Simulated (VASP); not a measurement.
Collinear spin orders of MnSi (space group P2_13), each at the geometry relaxed in the ferromagnetic state (one order's cell is shown).

```
MnSi
1.0
    4.51239     0.00000     0.00000
    0.00000     4.51239     0.00000
    0.00000     0.00000     4.51239
Mn Si
4 4
Direct
  0.36324   0.13676   0.86324
  0.13676   0.86324   0.36324
  0.86324   0.36324   0.13676
  0.63676   0.63676   0.63676
  0.65466   0.84534   0.15466
  0.84534   0.15466   0.65466
  0.15466   0.65466   0.84534
  0.34534   0.34534   0.34534
```

Level of theory: PBE GGA, VASP's PBE PAW potentials (set 64) (plane waves; VASP). Numerical set-up: 400 eV cut-off, 8×8×8 Γ-centred mesh, Gaussian smearing of 0.050 eV, potentials Mn_pv Si.

The run has a spin-polarised start.

Question: Which of these orders lies lowest, and by how much: ferromagnetic; moments of sites 2,4 reversed; moments of sites 2,3 reversed?

Answer: The order «ferromagnetic» lies lowest, by 27.7 meV/atom.
```
order                          energy over the lowest (meV/atom)  largest site moment (μB)
-----------------------------  ---------------------------------  ------------------------
ferromagnetic                                                0.0                      1.05
moments of sites 2,4 reversed                               27.7                      0.49
moments of sites 2,3 reversed                               27.7                      0.49
```

The structure comes from a computed database's MnSi entry (P2_13); how it stands against other phases isn't given here. It was relaxed first.
